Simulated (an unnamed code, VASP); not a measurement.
# C in two plane-wave programs

One calculation is typed for both programs; each brings its own data sets. How far apart do they land? The cell is taken from a series of runs on this material, whose earlier steps may have relaxed, scaled, displaced or heated it; both programs get it as it stands.

Calculated with the unnamed code; plane waves, with VASP 6.6.1 beside it; PBEsol.

## 1. Set-up

The cell holds 2 atoms: 2 C. Its edges and angles: a = 2.385 Å, b = 2.385 Å, c = 23.800 Å, α = 90.0°, β = 90.0°, γ = 120.0°. Vacuum lies along c.

## 2. VASP: zone-centre phonons, PBEsol, pair 1

Second derivatives magnify differences that forces hide, and they need a tight electronic threshold.

Lines of VASP's logs that name or quote its potential files are left out.

Contents of INCAR:

```
SYSTEM = C
PREC = Accurate
ENCUT = 600
EDIFF = 1E-08
NELM = 120
ISMEAR = 1
SIGMA = 0.2
LREAL = .FALSE.
ALGO = Normal
GGA = PS
NBANDS = 10
LORBIT = 11
LWAVE = .FALSE.
LCHARG = .FALSE.
ISIF = 2
IBRION = 8
LASPH = .TRUE.
GGA_COMPAT = .FALSE.
NELMDL = -8
KPAR = 2
```

Contents of POSCAR:

```
C
1.0
    2.3848894941      0.0000000000      0.0000000000
   -1.1924447470      2.0653748871      0.0000000000
    0.0000000000      0.0000000000     23.8000000000
C
2
Direct
    0.3333333332      0.6666666668      0.4201680672
    0.6666666666      0.3333333334      0.4201680672
```

Contents of KPOINTS:

```
Automatic mesh
0
Gamma
24 24 1
0 0 0
```

PAW data sets: C (PBE family, release 64).

Command:

```console
mpirun -np 2 vasp_std
```

Numbers of over 12 decimals in the logs are rounded to 6 here.

What it wrote:

```text
[banner, memory and clock lines left out]
running    2 mpi-ranks, on    1 nodes
 distrk:  each k-point on    1 cores,    2 groups
 distr:  one band on    1 cores,    1 groups

 POSCAR found type information on POSCAR C
 POSCAR found :  1 types and       2 ions
|                                                                             |
|               ----> ADVICE to this user running VASP <----                  |
|                                                                             |
|     You enforced a specific xc type in the INCAR file but a different       |
|     [... a line on the potential file left out ...]
|     I HOPE YOU KNOW WHAT YOU ARE DOING!                                     |
|                                                                             |

 LDA part: xc-table for (Slater+PW92), standard interpolation
 POSCAR, INCAR and KPOINTS ok, starting setup
 FFT: planning ... GRIDC
 FFT: planning ... GRID_SOFT
 FFT: planning ... GRID
 WAVECAR not read
 entering main loop
       N       E                     dE             d eps       ncg     rms          rms(c)
DAV:   1     0.660143763716E+02    0.66014E+02   -0.35531E+03  1236   0.648E+02
DAV:   2    -0.149824016042E+02   -0.80997E+02   -0.67091E+02  1836   0.124E+02
DAV:   3    -0.207925699844E+02   -0.58102E+01   -0.58022E+01  1742   0.475E+01
DAV:   4    -0.208356333363E+02   -0.43063E-01   -0.43056E-01  1976   0.458E+00
DAV:   5    -0.208357684969E+02   -0.13516E-03   -0.13515E-03  1724   0.215E-01
DAV:   6    -0.208357695104E+02   -0.10135E-05   -0.10134E-05  1944   0.173E-02
DAV:   7    -0.208357695169E+02   -0.64638E-08   -0.72450E-08  1834   0.106E-03
DAV:   8    -0.208357695175E+02   -0.59890E-09   -0.82099E-10  2010   0.949E-05    0.719E+00
DAV:   9    -0.196142734380E+02    0.12215E+01   -0.11313E+00  1536   0.640E+00    0.419E+00
DAV:  10    -0.191534754575E+02    0.46080E+00   -0.14738E+00  1678   0.722E+00    0.107E+00
DAV:  11    -0.191473028695E+02    0.61726E-02   -0.28585E-02  1650   0.114E+00    0.127E-01
DAV:  12    -0.191461772708E+02    0.11256E-02   -0.72598E-04  1760   0.160E-01    0.940E-02
DAV:  13    -0.191428758731E+02    0.33014E-02   -0.60587E-03  1520   0.321E-01    0.831E-02
DAV:  14    -0.191434016436E+02   -0.52577E-03   -0.96641E-05  1656   0.632E-02    0.562E-02
[...]
DAV:  18    -0.191450342700E+02   -0.17537E-03   -0.12729E-05  1438   0.120E-02    0.401E-03
DAV:  19    -0.191450487155E+02   -0.14445E-04   -0.62316E-07  1556   0.414E-03    0.315E-03
DAV:  20    -0.191450640267E+02   -0.15311E-04   -0.28249E-07  1388   0.232E-03    0.658E-04
DAV:  21    -0.191450656395E+02   -0.16128E-05   -0.95944E-09  1486   0.410E-04    0.293E-04
DAV:  22    -0.191450666080E+02   -0.96848E-06   -0.11423E-08  1366   0.380E-04    0.330E-05
DAV:  23    -0.191450666925E+02   -0.84580E-07   -0.45547E-10  1518   0.966E-05    0.252E-05
DAV:  24    -0.191450667115E+02   -0.18932E-07   -0.13830E-10  1338   0.587E-05    0.892E-06
DAV:  25    -0.191450667150E+02   -0.34963E-08   -0.42951E-12  1358   0.240E-05
   1 F= -.19145067E+02 E0= -.19144936E+02  d E =-.391681E-03
 Linear response reoptimize wavefunctions to high precision
DAV:   1    -0.191450667155E+02   -0.49772E-09    0.91746E-13  1356   0.117E-05
DAV:   2    -0.191450667155E+02    0.54570E-11    0.21417E-12  2068   0.459E-07
 Linear response DOF=           2
 Linear response progress:
  Degree of freedom:   1/  2
       N       E                     dE             d eps       ncg     rms          rms(c)
RMM:   1    -0.132206922948E+00   -0.13221E+00   -0.83019E-03 12679   0.228E+00
RMM:   2    -0.120750150584E+00    0.11457E-01   -0.41203E-03 11138   0.474E-01    0.266E-01
RMM:   3    -0.120647693502E+00    0.10246E-03   -0.89884E-04  8547   0.220E-01    0.143E-01
RMM:   4    -0.121856553541E+00   -0.12089E-02   -0.10276E-03  8486   0.222E-01    0.151E-02
RMM:   5    -0.121770159733E+00    0.86394E-04   -0.31556E-05  9283   0.362E-02    0.246E-03
RMM:   6    -0.121784417177E+00   -0.14257E-04   -0.22198E-06  9782   0.616E-03    0.848E-04
RMM:   7    -0.121774322555E+00    0.10095E-04   -0.18485E-06 10425   0.203E-03    0.230E-04
RMM:   8    -0.121776043245E+00   -0.17207E-05   -0.43383E-07 11441   0.600E-04    0.450E-05
RMM:   9    -0.121775702410E+00    0.34084E-06   -0.26867E-09 12160   0.200E-04    0.702E-06
RMM:  10    -0.121775799551E+00   -0.97141E-07    0.16851E-08 12556   0.683E-05    0.760E-06
RMM:  11    -0.121775735393E+00    0.64158E-07    0.19039E-08 12467   0.412E-05    0.131E-06
RMM:  12    -0.121775741838E+00   -0.64454E-08   -0.60012E-09 12228   0.283E-05    0.227E-07
 first order change of Fermi-energy   0.50052E-06
 force on displaced ion       1 direction 1 : -66.748  -0.000   0.000
 Linear response progress:
  Degree of freedom:   2/  2
       N       E                     dE             d eps       ncg     rms          rms(c)
RMM:   1    -0.153943301277E+00   -0.15394E+00    0.72243E-02  2183   0.210E+00
RMM:   2    -0.154300723858E+00   -0.35742E-03   -0.23812E-03  2202   0.327E-01    0.207E-01
RMM:   3    -0.153920640333E+00    0.38008E-03   -0.91533E-04  2356   0.189E-01    0.106E-01
RMM:   4    -0.154144573816E+00   -0.22393E-03   -0.45547E-04  2340   0.133E-01    0.196E-02
RMM:   5    -0.153966440202E+00    0.17813E-03   -0.40917E-05  2281   0.356E-02    0.287E-03
RMM:   6    -0.153971275868E+00   -0.48357E-05   -0.84893E-07  2301   0.599E-03    0.122E-03
RMM:   7    -0.153961797270E+00    0.94786E-05   -0.19183E-07  2417   0.264E-03    0.352E-04
RMM:   8    -0.153972824943E+00   -0.11028E-04   -0.11167E-07  2454   0.146E-03    0.307E-04
RMM:   9    -0.153971834325E+00    0.99062E-06   -0.14455E-08  2450   0.557E-04    0.130E-04
RMM:  10    -0.153971828332E+00    0.59927E-08   -0.57998E-08  2738   0.701E-04    0.442E-05
 first order change of Fermi-energy  -0.47233E-04
 force on displaced ion       1 direction 3 :  -0.000  -0.000 -16.365
 Linear response finished
```

OUTCAR, selected parts (step 2):

```text
ion  position               nearest neighbor table
   1  0.333  0.667  0.420-   2 1.38   2 1.38   2 1.38
   2  0.667  0.333  0.420-   1 1.38   1 1.38   1 1.38

  LATTYP: Found a hexagonal cell.
 ALAT       =     2.3848894941
 C/A-ratio  =     9.9794980266

 Subroutine GETGRP returns: Found 24 space group operations
 (whereof 12 operations were pure point group operations)

The static configuration has the point symmetry C_6v.
 The point group associated with its full space group is D_6h.

 Found     61 irreducible k-points:

   k-points           NKPTS =     61   k-points in BZ     NKDIM =     61   number of bands    NBANDS=     10

   dimension x,y,z NGX =    20 NGY =   20 NGZ =  192
   dimension x,y,z NGXF=    40 NGYF=   40 NGZF=  384

   ENCUT  =  600.0 eV  44.10 Ry    6.64 a.u.   4.76  4.76 47.53*2*pi/ulx,y,z

   NELECT =       8.0000    total number of electrons

 k-points in reciprocal lattice and weights: Automatic mesh
   0.00000000  0.00000000  0.00000000       0.002
   0.04166667 -0.00000000  0.00000000       0.010
   0.08333333 -0.00000000  0.00000000       0.010
   0.12500000 -0.00000000  0.00000000       0.010
   0.16666667 -0.00000000  0.00000000       0.010
   0.20833333 -0.00000000  0.00000000       0.010
   0.25000000 -0.00000000  0.00000000       0.010
   0.29166667 -0.00000000  0.00000000       0.010
   0.33333333 -0.00000000  0.00000000       0.010
[...]
0.33333333  0.29166667  0.00000000       0.021
   0.33333333  0.33333333  0.00000000       0.003

 average (electrostatic) potential at core
       1 -58.0812       2 -58.0812

  Total        4.5928457      4.5928457     -0.0385948      0.0000000     -0.0000000      0.0000000
  in kB       62.7694511     62.7694511     -0.5274675      0.0000000     -0.0000000      0.0000000
  external PRESSURE =      41.6704782 kB  Pullay stress =       0.0000000 kB

  energy-cutoff  :      600.00
  volume of cell :      117.23
      direct lattice vectors                 reciprocal lattice vectors
     2.384889494  0.000000000  0.000000000     0.419306640  0.242086801  0.000000000
    -1.192444747  2.065374887  0.000000000     0.000000000  0.484173603  0.000000000
     0.000000000  0.000000000 23.800000000     0.000000000  0.000000000  0.042016807

 POSITION                                       TOTAL-FORCE (eV/Angst)
 -----------------------------------------------------------------------------------
     -0.00000      1.37692     10.00000         0.000000     -0.000000      0.000000
      1.19244      0.68846     10.00000        -0.000000      0.000000     -0.000000
 -----------------------------------------------------------------------------------
    total drift:                                0.000000     -0.000000      0.000006

 Eigenvectors and eigenvalues of the dynamical matrix
 ----------------------------------------------------

   1 f  =   52.118948 THz   327.473008 2PiTHz 1738.500973 cm-1   215.546552 meV
             X         Y         Z           dx          dy          dz
     -0.000000  1.376917 10.000000     0.543439    0.452409    0.000000
      1.192445  0.688458 10.000000    -0.543439   -0.452409    0.000000

   2 f  =   52.118948 THz   327.473008 2PiTHz 1738.500973 cm-1   215.546552 meV
             X         Y         Z           dx          dy          dz
     -0.000000  1.376917 10.000000    -0.452409    0.543439    0.000000
      1.192445  0.688458 10.000000     0.452409   -0.543439    0.000000

   3 f  =   25.807135 THz   162.151010 2PiTHz  860.833354 cm-1   106.729685 meV
             X         Y         Z           dx          dy          dz
     -0.000000  1.376917 10.000000     0.000000    0.000000   -0.707107
      1.192445  0.688458 10.000000    -0.000000    0.000000    0.707107

   4 f  =    0.000001 THz     0.000005 2PiTHz    0.000026 cm-1     0.000003 meV
             X         Y         Z           dx          dy          dz
     -0.000000  1.376917 10.000000    -0.013758   -0.633986   -0.312845
      1.192445  0.688458 10.000000    -0.013758   -0.633986   -0.312845

   5 f  =    0.000001 THz     0.000004 2PiTHz    0.000021 cm-1     0.000003 meV
             X         Y         Z           dx          dy          dz
     -0.000000  1.376917 10.000000    -0.009368   -0.312714    0.634131
      1.192445  0.688458 10.000000    -0.009368   -0.312714    0.634131

   6 f/i=    0.000000 THz     0.000002 2PiTHz    0.000012 cm-1     0.000001 meV
             X         Y         Z           dx          dy          dz
     -0.000000  1.376917 10.000000    -0.706911    0.016483   -0.002315
      1.192445  0.688458 10.000000    -0.706911    0.016483   -0.002315

 ELASTIC MODULI CONTR FROM IONIC RELAXATION (kBar)
 Direction    XX          YY          ZZ          XY          YZ          ZX
 --------------------------------------------------------------------------------
 XX         -75.3018     75.3018     -0.0000     -0.0000     -0.0000      0.0000
 YY          75.3018    -75.3018      0.0000     -0.0000      0.0000      0.0000
 ZZ          -0.0000      0.0000     -0.0000      0.0000      0.0000      0.0000
 XY          -0.0000     -0.0000      0.0000    -75.3018      0.0000      0.0000
 YZ          -0.0000      0.0000      0.0000      0.0000      0.0000      0.0000
 ZX           0.0000      0.0000      0.0000      0.0000      0.0000      0.0000
 --------------------------------------------------------------------------------
```

## 3. The unnamed code: zone-centre phonons, PBEsol, pair 1

The unnamed code runs on its PAW soft_1 files.

The same cell, functional, mesh and smearing now go to the unnamed code, which takes its cutoff from its data sets.

Contents of input.yaml:

```yaml
crystal:
  lattice:
    - [2.3848894941, 0.0, 0.0]
    - [-1.192444747, 2.0653748871, 0.0]
    - [0.0, 0.0, 23.8]
  atoms:
    - { symbol: C, position: [0.3333333333, 0.6666666667, 0.4201680672] }
    - { symbol: C, position: [0.6666666667, 0.3333333333, 0.4201680672] }
  periodic: [true, true, false]
kpoints:
  mp_grid: { grid: [24, 24, 1] }
hamiltonian:
  xc: pbesol
  pseudopotentials: { kind: paw, paw: { folder: soft_1 }, xc_functional: pbe }
scf:
  occupations: { method: methfessel_paxton, width: 0.2 }
output:
  eigenvalues: true
phonons:
  method: dfpt
```

Command:

```console
dft run input.yaml --threads 4 --pin off --max-ram 16384MiB --backend cpu --events-out ev --progress --plain --runs-dir out
```

What it wrote:

```text
Warning: crystal.symmetry: narrowed to the stabiliser of the run's FFT grids — unitary ops 24 → 12. A phonons.method: dfpt run fills in the rows of the dynamical matrix that it does not solve by its symmetry operations, which is exact only for operations that map its FFT grids onto themselves: filled in by any other, the frequencies could depend on the order in which like atoms are typed, or, by more than the grids' own error, on where the crystal sits among the grids' points. Excluded: 12 operations. The run can therefore solve more perturbations, solve them on more k-points, or both, and cost more. [rest of the remark cut]
Engine: dft, aarch64-unknown-linux-gnu
Pseudopotentials: kind: paw
Pseudopotential: C, paw, valence charge 4, recommended cutoff 420 eV (normal), soft_1/C.paw
Functional definition: PBEsol
  exchange = pbesol_x
  correlation = pbesol_c
Crystal: 2 atoms, lattice volume = 117.231 Å³
Basis set: ecut = 420 eV, 2191 PW (Γ), exchange–correlation on 32×32×320 points (8 copies of the dense FFT grid, shifted against one another)
Bands: 8, of which v1, the nominal top of the filled ones, is band 4 counted from 1 (3 counted from 0)
Symmetry: 24 space group operations
k-points: 157 of 576 (irreducible under 2 space group operations, time reversal used)
Non-local potential: C, projectors of the file, l = 0: 2, l = 1: 2, l = 2: 1
PAW form: soft (Blöchl's): semilocal exchange-correlation on the pseudo side does not see the compensation charge
PAW frozen core: C, regenerated for the run's functional, and the local potential with it (the file was generated under x = pbe(κ = 0.804, μ = 0.219515), c = pbe(β = 0.066725))
PAW one-centre angular grid: C, 110 points (default); XC on 64 Gauss nodes
Initial density: superposition of atomic densities (neutral atoms: chi_scale 0, normalization atom)
Initial wavefunctions: pseudopotential atomic-orbital guess
Functional: x = pbesol(κ = 0.804, μ = 0.123457), c = pbesol(β = 0.046)
SCF iter   1: F=—  HF=-494.764682 eV  |F-HF|=—  |Δ(HF+E_count)|=         —  Δρ=5.56e-2  dr2=3.33e0  ethr=3.10e-3  ⟨swp⟩=8.7  Hψ=13473  notcnv=0
preconditioner: auto → LDOS  [metal: Δε(μ)=0.000 eV  Ē_g=19.698 eV  σ=0.200 eV  W_gap=0.00  n_scr=12 (ndim 8)  ℏωp=9.7 eV  f_vac=0.800  D(μ)=0.06/eV (n_scr^D=2)  β→1.0]
SCF iter   2: F=—  HF=-493.542045 eV  |F-HF|=—  |Δ(HF+E_count)|=    1.22e0  S|Δr|=    0.00e0  Δρ=2.18e-2  dr2=6.42e-1  ethr=3.10e-3  ⟨swp⟩=4.1  Hψ=5252  notcnv=0
SCF iter   3: F=—  HF=-493.244444 eV  |F-HF|=—  |Δ(HF+E_count)|=   2.98e-1  S|Δr|=    0.00e0  Δρ=1.16e-3  dr2=1.63e-3  ethr=3.10e-3  ⟨swp⟩=3.4  Hψ=4373  notcnv=0
SCF iter   4: F=—  HF=-493.243334 eV  |F-HF|=—  |Δ(HF+E_count)|=   1.11e-3  S|Δr|=    0.00e0  Δρ=1.20e-4  dr2=6.25e-6  ethr=2.04e-5  ⟨swp⟩=3.4  Hψ=3042  notcnv=0
SCF iter   5: F=—  HF=-493.243340 eV  |F-HF|=—  |Δ(HF+E_count)|=   5.94e-6  S|Δr|=    0.00e0  Δρ=1.79e-5  dr2=4.85e-7  ethr=7.81e-8  ⟨swp⟩=3.1  Hψ=2229  notcnv=0
SCF iter   6: F=—  HF=-493.243340 eV  |F-HF|=—  |Δ(HF+E_count)|=   3.50e-7  S|Δr|=    0.00e0  Δρ=2.17e-6  dr2=6.75e-9  ethr=6.06e-9  ⟨swp⟩=2.5  Hψ=2050  notcnv=0
SCF iter   7: F=—  HF=-493.243340 eV  |F-HF|=—  |Δ(HF+E_count)|=   2.49e-9  S|Δr|=    0.00e0  Δρ=6.40e-7  dr2=4.28e-10  ethr=8.43e-11  ⟨swp⟩=3.3  Hψ=2328  notcnv=0
SCF iter   8: F=-493.243340 eV  HF=-493.243340 eV  |F-HF|=2.61e-12  |Δ(HF+E_count)|=  1.46e-10  S|Δr|=    0.00e0  Δρ=4.85e-8  dr2=4.42e-12  ethr=1.00e-12  ⟨swp⟩=12.1  Hψ=14649  notcnv=0
SCF 1 converged in 8 iterations: F = -493.243340 eV  dr2 = 4.42e-12
  greatest PAW one-centre occupation: 0.693 electrons in one spin orbital (limit 2), on the C atom at site 1 (counted from 0), in its partial waves of l = 0
DFPT response loops at Γ: preconditioner auto → none (partly filled bands, converged f_vac=0.824); β = 0.50; Broyden in place of MSR1
SCF converged after 8 iterations
Stability not checked: this state was not tested for a lower state beside it, because cold or Methfessel-Paxton smearing, or corrected tetrahedra, fill the levels in a way that the test cannot read (fill_not_monotonic; see scf.lower_state_search)
Free energy (F): -493.243340 eV
Harris-Foulkes:  -493.243340 eV  (|F-HF|=2.61e-12)
Internal energy: -493.242949 eV  (E = F + TS)
E sigma→0 (E₀):  -493.243242 eV
Entropy (-TS):   -0.000392 eV (-0.196 meV/atom)
Fermi energy:    -4.033661 eV
Step filling:    the computed levels leave a gap of 0.0000 eV = 0.0 smearing widths at the electron count; against every level under it full and every level over it empty, smearing changes F+E_penalty+E_count by -0.392 meV and its σ→0 estimate by -0.294 meV
--- Per-component energies (eV) ---
  E_band       = -108.372158
  E_kinetic    = 182.518980
  E_local      = -6549.861631  (includes V_loc(G=0)·N_el)
  E_nonlocal   = 48.207703
  E_hartree    = 3172.153964
  E_xc         = -94.510582
  E_vxc        = -116.890870  (∫ρ·V_xc dr)
  E_paw        = -193.053268  (= ΣΔE_a)
  E_vpaw       = -16.654209  (= ΣTr[D̂ρ^β])
  E_aug_tail   = 0.000031  (compensation charges beyond the density's cutoff)
  E_ewald      = 2941.259654
  E_core_change = 0.042201  (= ΣΔE_core)
  E_smearing   = -0.000392  (= −TS)
  E_closure    = 0.000000  (closes the sum)
  Σ components = -493.243340   (vs F -493.243340, Δ=0.00e0)
--- Band table (eV; the first three rows and the last of 157) ---
  k-point 0: bands = ["-24.3355", "-12.3868", "-6.9814", "-6.9814", "-0.9454 (-0.9456°)", "-0.1534 (-0.1728°)", "0.4894", "0.7652"]
  k-point 1: bands = ["-24.2921", "-12.3334", "-7.1574", "-7.0816", "-0.8861 (-0.8864°)", "-0.0929 (-0.1122°)", "0.5503", "0.8260"]
  k-point 2: bands = ["-24.1619", "-12.1734", "-7.6597", "-7.3609", "-0.7082 (-0.7085°)", "0.0886 (0.0696°)", "0.7328", "1.0081"]
  k-point 156: bands = ["-19.7779", "-14.7394", "-13.5204", "-7.0460", "-0.9606", "5.4172 (5.4171°)", "6.1227", "7.0577"]
  ° read free of the cell's end (the report's vacuum.weakly_bound_levels)
--- Phonons (Γ-DFPT): 2 representative perturbations + reference, on 157 of 576 k-points (Σ response iterations 8) ---
  ASR residual: 5.588e-5 → 0.000e0 eV/Å²; symmetrization residual: 3.803e-7 eV/Å²
  The last average, over the group as it would stand without the narrowing to the FFT grids, took up to 4.263e-14 eV/Å² of the zone centre's force constants
  ASR residual per site (eV/Å²): 5.59e-5 5.59e-5
  Γ frequencies (cm⁻¹): 0.00 0.00 0.00 862.91 1737.83 1737.83
  non-analytic LO–TO correction: not included (Born effective charges unavailable; polar crystals: no LO–TO splitting at Γ)
```

Wall time 12 s (4 threads of Arm Neoverse V1, shared host); peak memory 0.67 GiB.

## 4. Differences

Known differences besides the potentials themselves: the unnamed code cuts the interaction across the vacuum, VASP repeats the sheet without a dipole correction; the cutoff is 420 eV in the unnamed code and 600 eV in VASP; the unnamed code makes its cores anew for this functional, VASP keeps those of its PBE data sets. Total energies have different zeros and are not compared.

Both answers:

```
                  quantity  unnamed   VASP  difference
     optical mode 1 (cm⁻¹)   862.9   860.8     +0.24 %
optical mode 2 to 3 (cm⁻¹)  1737.8  1738.5     -0.04 %
```

Modes are paired by rising frequency, not by their patterns, so a pair may set unlike modes beside each other; they are those without the splitting of longitudinal modes. Where the cell holds vacuum, a pressure given here is an average over it and none of the material.

(Continued in part 2 of 2.)

[Lines on the potential files, build, host, timing and source positions are cut from VASP's logs without a mark.]

[Logs are printed without paths, hosts, clocks, repeated set-up lines and the standing remarks that a program may print on its own settings, such as how far it seeks lower states.]

[Hosts, paths, dates, database ids (printed as entryN), source tags and the programs' standing remarks are cut or masked in the printed files.]

[VASP runs that did not converge can be left out without a line of their own.]
